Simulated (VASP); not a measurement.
Calculation: PBEsol GGA, VASP's PBE PAW potentials (set 64) (plane waves; VASP).

Gaps are without spin-orbit coupling.

- volume per atom = 22.63 Å³/atom
- band gap (over mesh and band path) = 0.44 eV
- smallest direct gap (over mesh and band path) = 0.44 eV

**Question.** Which relaxed crystal gives these values?
A) GaAs, F-43m (216)
B) Zn3CdSe4, P-43m (215)
C) BeI2, Ibam (72)
D) CsCaF3, Pm-3m (221)

**Answer.** A, GaAs, F-43m (216)
